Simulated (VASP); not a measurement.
# KVS3 (Pm-3m) in VASP: a series of runs, part 2 of 2

VASP 6.6.1. The steps go on from the part before.

## 3. Relaxation of cell and atoms, PBEsol

This run uses another cell than the first one, of 21.87 Å³/atom, 1.119 times its volume.

Contents of INCAR:

```
SYSTEM = KVS3
  ALGO = Normal
  EDIFF = 1E-6
  EDIFFG = -0.01
  ENCUT = 600
  GGA = PS
  IBRION = 2
  ISIF = 3
  ISMEAR = -1
  LASPH = .TRUE.
  LCHARG = .FALSE.
  LREAL = .FALSE.
  LWAVE = .FALSE.
  NELM = 80
  NSW = 100
  PREC = Accurate
  SIGMA = 0.02
```

Contents of KPOINTS:

```
k-points
0
G
  4 4 4
  0 0 0
```

Contents of POSCAR:

```
KVS3
1.0
    4.7817000000      0.0000000000      0.0000000000
    0.0000000000      4.7817000000      0.0000000000
    0.0000000000      0.0000000000      4.7817000000
K V S
1 1 3
Direct
    0.0000000000      0.0000000000      0.0000000000
    0.5000000000      0.5000000000      0.5000000000
    0.5000000000      0.5000000000      0.0000000000
    0.5000000000      0.0000000000      0.5000000000
    0.0000000000      0.5000000000      0.5000000000
```

Potentials or basis: VASP PAW PBE potentials, release 64 (K_sv, V_sv, S).

Command:

```
$ cat potpaw_PBE.64/K_sv/POTCAR potpaw_PBE.64/V_sv/POTCAR potpaw_PBE.64/S/POTCAR > POTCAR
$ mpirun -np 1 vasp_std > vasp.out
```

OUTCAR:

```text
SYSTEM = KVS3
   EDIFF = 1E-6
   EDIFFG = -0.01
   ENCUT = 600
   GGA = PS
   IBRION = 2
   ISIF = 3
   ISMEAR = -1
   LASPH = .TRUE.
   LREAL = .FALSE.
   NELM = 80
   NSW = 100
   PREC = Accurate

 ion  position               nearest neighbor table
   1  0.000  0.000  0.000-
   2  0.500  0.500  0.500-   3 2.39   4 2.39   5 2.39   3 2.39   4 2.39   5 2.39
   3  0.500  0.500  0.000-   2 2.39   2 2.39
   4  0.500  0.000  0.500-   2 2.39   2 2.39
   5  0.000  0.500  0.500-   2 2.39   2 2.39

  LATTYP: Found a simple cubic cell.
 ALAT       =     4.7817000000

  Lattice vectors:

 A1 = (   4.7817000000,   0.0000000000,   0.0000000000)
 A2 = (   0.0000000000,   4.7817000000,   0.0000000000)
 A3 = (   0.0000000000,   0.0000000000,   4.7817000000)

Analysis of symmetry for initial positions (statically):
=====================================================================
 Subroutine PRICEL returns:
 Original cell was already a primitive cell.

 Routine SETGRP: Setting up the symmetry group for a
 simple cubic supercell.

 Subroutine GETGRP returns: Found 48 space group operations
 (whereof 48 operations were pure point group operations)
 out of a pool of 48 trial point group operations.

The static configuration has the point symmetry O_h .

[... 133 lines left out ...]
   LRPA    =     F    only Hartree local field effects (RPA)
 conjugate gradient relaxation of ions
 non-spin polarized calculation
  energy-cutoff  :      600.00
  volume of cell :      109.33
 maximum number of plane-waves:      3743
 NGX is ok and might be reduce to    40
   NGX = 19   NGY = 19   NGZ = 19

--------------------------------------- Ionic step        1  -------------------------------------------

 number of electron      39.9999988 magnetization

 Free energy of the ion-electron system (eV)
  ---------------------------------------------------
  ext. energy  EPLUGINS =         0.00000000
  ---------------------------------------------------
  free energy    TOTEN  =       -27.56068850 eV

  energy without entropy =      -27.56068754  energy(sigma->0) =      -27.56068802

 E-fermi :   3.2627     XC(G=0):  -9.6004

 val. band max:        3.0457752135   @ k =   0.0000   0.0000   0.0000
 cond. band min:       3.4905034080   @ k =   0.0000   0.0000   0.0000
 fundamental gap:      0.4447281945
 Fermi energy:         3.2627471144

 k-point     1 :       0.0000    0.0000    0.0000
  band No.  band energies     occupation
      1     -61.9114      2.00000
      2     -35.8191      2.00000
      3     -35.8191      2.00000
      4     -35.8191      2.00000
      5     -25.6878      2.00000
      6      -9.8817      2.00000
[... 336 lines left out ...]
--------------------------------------- Ionic step        3  -------------------------------------------

 number of electron      40.0000014 magnetization

 Free energy of the ion-electron system (eV)
  ---------------------------------------------------
  ext. energy  EPLUGINS =         0.00000000
  ---------------------------------------------------
  free energy    TOTEN  =       -27.83823642 eV

  energy without entropy =      -27.83823602  energy(sigma->0) =      -27.83823622

 E-fermi :   4.4253     XC(G=0): -10.1208

 val. band max:        4.1895399587   @ k =   0.0000   0.0000   0.0000
 cond. band min:       4.6851246038   @ k =   0.0000   0.0000   0.0000
 fundamental gap:      0.4955846451
 Fermi energy:         4.4252623235

 k-point     1 :       0.0000    0.0000    0.0000
  band No.  band energies     occupation
      1     -60.7459      2.00000
      2     -34.6906      2.00000
      3     -34.6906      2.00000
      4     -34.6906      2.00000
      5     -24.6339      2.00000
      6      -9.4050      2.00000
[... 291 lines left out ...]
  FREE ENERGIE OF THE ION-ELECTRON SYSTEM (eV)
  ---------------------------------------------------
  free  energy   TOTEN  =       -27.8382364161 eV

  energy  without entropy=      -27.8382360204  energy(sigma->0) =      -27.83823622

 reached required accuracy - stopping structural energy minimisation
```

CONTCAR:

```text
KVS3
   1.00000000000000
     4.6071326211597317   -0.0000000000000000    0.0000000000000000
    -0.0000000000000000    4.6071326211597317   -0.0000000000000000
     0.0000000000000000    0.0000000000000000    4.6071326211597317
  K               V               S
     1     1     3
Direct
     0.0000000000000000    0.0000000000000000    0.0000000000000000
     0.5000000000000000    0.5000000000000000    0.5000000000000000
     0.5000000000000000    0.5000000000000000    0.0000000000000000
     0.5000000000000000    0.0000000000000000    0.5000000000000000
     0.0000000000000000    0.5000000000000000    0.5000000000000000

  0.00000000E+00  0.00000000E+00  0.00000000E+00
  0.00000000E+00  0.00000000E+00  0.00000000E+00
  0.00000000E+00  0.00000000E+00  0.00000000E+00
  0.00000000E+00  0.00000000E+00  0.00000000E+00
  0.00000000E+00  0.00000000E+00  0.00000000E+00
```

Wall time 52 s (1 thread of Intel Xeon 6975P-C (Granite Rapids), shared host); peak memory 0.26 GiB.

What came out:

| Property | Result |
| --- | --- |
| Free energy | -27.8382 eV |
| Relaxed volume | 19.56 Å³/atom |
| Relaxed cell | a = 4.607 Å, b = 4.607 Å, c = 4.607 Å, α = 90.00°, β = 90.00°, γ = 90.00° |
| Space group after relaxing (to 0.05 Å) | Pm-3m (No. 221) |
| Energy gained by relaxing | 55.5 meV/atom |
| Ionic steps | 3 |
| Pressure after relaxing | 0.0 GPa |
| Band gap on the k mesh | none (metal or under the smearing width) |

The path:
| step | energy change (eV) | largest force (eV/Å) | pressure (GPa) | volume (Å³) |
| --- | --- | --- | --- | --- |
| 1 | 0.0000 | 0.0000 | -6.98 | 109.33 |
| 2 | -0.2550 | 0.0000 | 2.54 | 94.94 |
| 3 | -0.2775 | 0.0000 | -0.03 | 97.79 |

Final structure:
```xyz
5
Lattice="4.6071 0.0000 0.0000 0.0000 4.6071 0.0000 0.0000 0.0000 4.6071" Properties=species:S:1:pos:R:3 pbc="T T T"
K     0.0000    0.0000    0.0000
V     2.3036    2.3036    2.3036
S     2.3036    2.3036    0.0000
S     2.3036    0.0000    2.3036
S     0.0000    2.3036    2.3036
```

Levels at points of the mesh, in eV from the Fermi level:
```csv
k point,band 18,band 19,band 20,band 21,band 22,band 23
"(0.00, 0.00, 0.00)",-1.12,-1.12,-1.12,-0.24,-0.24,-0.24
"(0.50, 0.00, 0.00)",-1.98,-1.07,-0.69,-0.69,0.31,1.00
"(0.50, 0.50, 0.00)",-2.01,-2.01,0.31,0.82,0.93,0.93
"(0.50, 0.50, 0.50)",0.38,0.38,0.38,0.96,0.96,0.96
```

Caveat: the PAW data sets were made with another functional, which shifts forces and pressure a little; the run has no spin polarisation. With open d or f shells a metallic result of PBEsol can be an artefact of self-interaction; +U or a hybrid may open a gap.
